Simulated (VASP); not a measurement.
Here is the system:

```yaml
crystal:
  lattice:
    - [0.00000, 3.08817, 3.08817]
    - [3.08817, 0.00000, 3.08817]
    - [3.08817, 3.08817, 0.00000]
  atoms:
    - { symbol: Ba, position: [0.00000, 0.00000, 0.00000] }
    - { symbol: F, position: [0.25000, 0.25000, 0.25000] }
    - { symbol: F, position: [0.75000, 0.75000, 0.75000] }
```

Method: PBEsol GGA, VASP's PBE PAW potentials (set 64) (plane waves; VASP). Settings: 600 eV cut-off, 6×6×6 Γ-centred mesh, Gaussian smearing of 0.050 eV, potentials Ba_sv F.

Unless said otherwise, spin-orbit coupling is left out, though it shifts the bands of the heavy elements here.

Each row applies one change to this cell, which was relaxed at other settings and keeps the small stress of the first row; at a fixed cut-off the stress holds a Pulay part, so it need not integrate to ΔE exactly. Stress is in GPa, positive when the cell is compressed; gaps are those on the k-mesh, and 0.00 means metallic.

| change | ΔE (meV/atom) | σxx | σyy | σzz | largest shear component, with its sign (GPa) | largest force (eV/Å) | gap (eV) |
|---|---|---|---|---|---|---|---|
| none | 0.0 | 0.00 | 0.00 | 0.00 | 0.00 | 0.000 | 6.69 |
| biaxial strain of +1.0 % in the xz plane | 1.0 | -1.34 | -0.84 | -1.34 | 0.00 | 0.000 | 6.59 |
| isotropic strain of -2.0 % | 16.7 | 4.32 | 4.32 | 4.32 | 0.00 | 0.000 | 6.95 |
| biaxial strain of -1.0 % in the xy plane | 2.4 | 1.46 | 1.46 | 0.96 | 0.00 | 0.000 | 6.77 |
| isotropic strain of -1.5 % | 9.7 | 3.12 | 3.12 | 3.12 | 0.00 | 0.000 | 6.88 |
| biaxial strain of -4.0 % in the xy plane | 32.9 | 6.71 | 6.71 | 4.78 | 0.00 | 0.000 | 6.97 |
| shear strain γ_xy = +1.0 % with the ions relaxed | 0.2 | 0.00 | 0.00 | 0.00 | -0.28 | 0.005 | 6.69 |

Failed runs are left out, and for metals the shear rows, which the mesh's noise covers.

The compound is BaF2 in the fluorite structure.
